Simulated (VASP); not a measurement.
# TeWSe in VASP: single point with PBEsol+D4

Aim: the single point of TeWSe with PBEsol+D4.

Everything below comes from runs of VASP 6.6.1. Logs are shortened: lines on timing, memory, paths and dates and some standing lists are left out, and cuts for length are marked.

## 1. The structure

The cell holds a slab with vacuum, 3 atoms: a = 3.411 Å, b = 3.411 Å, c = 25.320 Å, α = 90.00°, β = 90.00°, γ = 120.00°.

The cell was built by a generator and needn't be a form met in nature.

## 2. Single point, PBEsol+D4

Input file INCAR:

```
  PREC = Accurate
  ENCUT = 520
  EDIFF = 1E-7
  ISMEAR = 0
  SIGMA = 0.04
  LREAL = False
  LASPH = True
  NELM = 100
  ALGO = Normal
  ISIF = 2
  LWAVE = False
  LCHARG = False
  LDIPOL = True
  IDIPOL = 3
  DIPOL = 0.5 0.5 0.633
  GGA = PS
  IVDW = 13
  NBANDS = 20
```

Input file KPOINTS:

```
regular mesh
0
Gamma
  12 12 1
```

Input file POSCAR:

```
TeWSe
1.0
    3.4112733953      0.0000000000      0.0000000000
   -1.7056366976      2.9542494195      0.0000000000
    0.0000000000      0.0000000000     25.3200000000
Se W Te
1 1 1
Direct
    0.0000000000      0.0000000000      0.5661144735
    0.3333333333      0.6666666667      0.6294353862
    0.0000000000      0.0000000000      0.7025743165
```

Potentials or basis: VASP PAW PBE potentials, release 64 (Se, W_sv, Te).

Started as:

```console
$ cat potpaw_PBE.64/Se/POTCAR potpaw_PBE.64/W_sv/POTCAR potpaw_PBE.64/Te/POTCAR > POTCAR
$ mpirun -np 1 vasp_std > vasp.out
```

OUTCAR:

```text
PREC = Accurate
   ENCUT = 520
   EDIFF = 1E-7
   ISMEAR = 0
   LREAL = False
   LASPH = True
   NELM = 100
   ISIF = 2
   GGA = PS
   IVDW = 13

 ion  position               nearest neighbor table
   1  0.000  0.000  0.566-   2 2.54   2 2.54   2 2.54
   2  0.333  0.667  0.629-   1 2.54   1 2.54   1 2.54   3 2.70   3 2.70   3 2.70
   3  0.000  0.000  0.703-   2 2.70   2 2.70   2 2.70

  LATTYP: Found a hexagonal cell.
 ALAT       =     3.4112733953
 C/A-ratio  =     7.4224481787

  Lattice vectors:

 A1 = (   3.4112733953,   0.0000000000,   0.0000000000)
 A2 = (  -1.7056366976,   2.9542494195,   0.0000000000)
 A3 = (   0.0000000000,   0.0000000000,  25.3200000000)

Analysis of symmetry for initial positions (statically):
=====================================================================
 Subroutine PRICEL returns:
 Original cell was already a primitive cell.

 Routine SETGRP: Setting up the symmetry group for a
 hexagonal supercell.

 Subroutine GETGRP returns: Found  6 space group operations
 (whereof  6 operations were pure point group operations)
 out of a pool of 24 trial point group operations.

The static configuration has the point symmetry C_3v.

Analysis of symmetry for dynamics (positions and initial velocities):
=====================================================================
 Subroutine PRICEL returns:
 Original cell was already a primitive cell.

 Routine SETGRP: Setting up the symmetry group for a
 hexagonal supercell.

 Subroutine GETGRP returns: Found  6 space group operations
 (whereof  6 operations were pure point group operations)
 out of a pool of 24 trial point group operations.

The dynamic configuration has the point symmetry C_3v.

 Subroutine INISYM returns: Found  6 space group operations
 (whereof  6 operations are pure point group operations),
 and found     1 'primitive' translations

----------------------------------------------------------------------------------------

                                     Primitive cell

  volume of cell :     255.1687

  direct lattice vectors                    reciprocal lattice vectors
     3.411273395  0.000000000  0.000000000     0.293145663  0.169247727  0.000000000
    -1.705636698  2.954249419  0.000000000     0.000000000  0.338495455  0.000000000
     0.000000000  0.000000000 25.320000000     0.000000000  0.000000000  0.039494471

  length of vectors
     3.411273395  3.411273395 25.320000000     0.338495455  0.338495455  0.039494471

  position of ions in fractional coordinates (direct lattice)
     0.000000000  0.000000000  0.566114474
     0.333333333  0.666666667  0.629435386
     0.000000000  0.000000000  0.702574316

[... 81 lines left out ...]
   PSTRESS=    0.0 pullay stress
   NELECT =      26.0000    total number of electrons
   NUPDOWN=      -1.0000    fix difference up-down
   EMIN   =  10.00;   EMAX   =-10.00  energy-range for DOS
   EFERMI =   0.00;   METHOD = LEGACY
   ISMEAR =     0;   SIGMA  =   0.04  broadening in eV -4-tet -1-fermi 0-gaus
   EFERMI_NEDOS =   21; number of points for ismear=-14 and -15
   IALGO  =     38    algorithm
   IMIX   =      4    mixing-type and parameters
     AMIX     =   0.40;   BMIX     =  1.00
     AMIX_MAG =   1.60;   BMIX_MAG =  1.00
  volume/ion in A,a.u.               =      85.06       573.99
  Fermi-wavevector in a.u.,A,eV,Ry     =   0.764640  1.444959  7.954970  0.584674
  Thomas-Fermi vector in A             =   1.864586
   LORBIT       =      0    0 simple, 1 ext, 2 COOP (PROOUT), +10 PAW based schemes
   GGA     = PS    functional components
   LHFCALC =     F    Hartree Fock is set to
   AEXX    =    0.0000 exact exchange contribution
   IVDW    =    13    specifies the selected vdW correction
   LEPSILON=     F    determine dielectric tensor
   LRPA    =     F    only Hartree local field effects (RPA)
 non-spin polarized calculation
 Gauss-broadening in eV      SIGMA  =   0.04
  energy-cutoff  :      520.00
  volume of cell :      255.17
 maximum number of plane-waves:      6919
 NGX is ok and might be reduce to    28
   NGX = 13   NGY = 13   NGZ = 95

 dipolmoment           0.000000      0.000000      0.000006 electrons x Angstroem

 number of electron      26.0000001 magnetization

 dipolmoment           0.000000      0.000000     -0.036639 electrons x Angstroem

 Free energy of the ion-electron system (eV)
  ---------------------------------------------------
  ext. energy  EPLUGINS =         0.00000000
  ---------------------------------------------------
  free energy    TOTEN  =       -22.04347062 eV

  energy without entropy =      -22.04347062  energy(sigma->0) =      -22.04347062

 E-fermi :  -1.5194     XC(G=0):  -3.2600

 val. band max:       -1.8806857804   @ k =   0.3333   0.3333   0.0000
 cond. band min:      -0.5058972787   @ k =   0.3333   0.3333   0.0000
 fundamental gap:      1.3747885017
 Fermi energy:        -1.5193963622

 k-point     1 :       0.0000    0.0000    0.0000
  band No.  band energies     occupation
      1     -75.7268      2.00000
      2     -39.9668      2.00000
      3     -39.8777      2.00000
      4     -39.8777      2.00000
      5     -15.9861      2.00000
      6     -14.4431      2.00000
[... 426 lines left out ...]
     19       3.9495      0.00000
     20       6.3383      0.00000

------------------------ aborting loop because EDIFF is reached ----------------------------------------

 vacuum level on the upper side and lower side of the slab       (xc-potential included)        -0.331         0.312

  DFT-D4 for vdW energy calculation

  Edisp (eV):   -0.62149

  FORCE on cell =-STRESS in cart. coord.  units (eV):
  Direction    XX          YY          ZZ          XY          YZ          ZX
  --------------------------------------------------------------------------------------
  -------------------------------------------------------------------------------------
  Total      -1.16315    -1.16315     0.19816    -0.00000     0.00000    -0.00000
  in kB      -7.30331    -7.30331     1.24422    -0.00000     0.00000    -0.00000
  external pressure =       -4.45 kB  Pullay stress =        0.00 kB

 VOLUME and BASIS-vectors are now :
 -----------------------------------------------------------------------------
  energy-cutoff  :      520.00
  volume of cell :      255.17
      direct lattice vectors                 reciprocal lattice vectors
     3.411273395  0.000000000  0.000000000     0.293145663  0.169247727  0.000000000
    -1.705636698  2.954249419  0.000000000     0.000000000  0.338495455  0.000000000
     0.000000000  0.000000000 25.320000000     0.000000000  0.000000000  0.039494471

 POSITION                                       TOTAL-FORCE (eV/Angst)
 -----------------------------------------------------------------------------------
      0.00000      0.00000     14.33402        -0.000000      0.000000     -0.075228
     -0.00000      1.96950     15.93730         0.000000     -0.000000      0.030840
      0.00000      0.00000     17.78918        -0.000000     -0.000000      0.044388
 -----------------------------------------------------------------------------------
    total drift:                                0.000000     -0.000000      0.000199

  FREE ENERGIE OF THE ION-ELECTRON SYSTEM (eV)
  ---------------------------------------------------
  free  energy   TOTEN  =       -22.6649567239 eV

  energy  without entropy=      -22.6649567239  energy(sigma->0) =      -22.66495672

 vacuum level on the upper side and lower side of the slab         2.798         3.445
```

OSZICAR:

```text
N       E                     dE             d eps       ncg     rms          rms(c)
DAV:   1     0.163645365932E+03    0.16365E+03   -0.12597E+04   936   0.983E+02
DAV:   2    -0.791048637900E+01   -0.17156E+03   -0.16705E+03  1016   0.213E+02
DAV:   3    -0.226707727132E+02   -0.14760E+02   -0.14665E+02  1092   0.603E+01
[... 17 lines left out ...]
DAV:  21    -0.220434673381E+02   -0.35193E-05   -0.49803E-08   752   0.700E-04    0.924E-04
DAV:  22    -0.220434696350E+02   -0.22969E-05   -0.40177E-08   780   0.484E-04    0.567E-04
DAV:  23    -0.220434703376E+02   -0.70264E-06   -0.15913E-08   676   0.488E-04    0.230E-04
DAV:  24    -0.220434705371E+02   -0.19950E-06   -0.32886E-09   672   0.200E-04    0.122E-04
DAV:  25    -0.220434706204E+02   -0.83242E-07   -0.10736E-09   564   0.879E-05
   1 F= -.22664957E+02 E0= -.22664957E+02  d E =-.116373E-38
```

Wall time 4.8 min (1 thread of AMD EPYC 7R43 (Zen 3), shared host); peak memory 0.42 GiB.

Results:

- Free energy: -22.6650 eV
- Largest force: 0.075 eV/Å
- Band gap on the k mesh: 1.37 eV, direct
- Dispersion energy per atom: -0.207 eV

Forces on the atoms (eV/Å):
```
Se   0.000  0.000 -0.075
W    0.000  0.000  0.031
Te   0.000  0.000  0.044
```

Caveat: the PAW data sets were made with another functional, which shifts forces and pressure a little; spin-orbit coupling is left out, which moves the levels of the heavy elements.
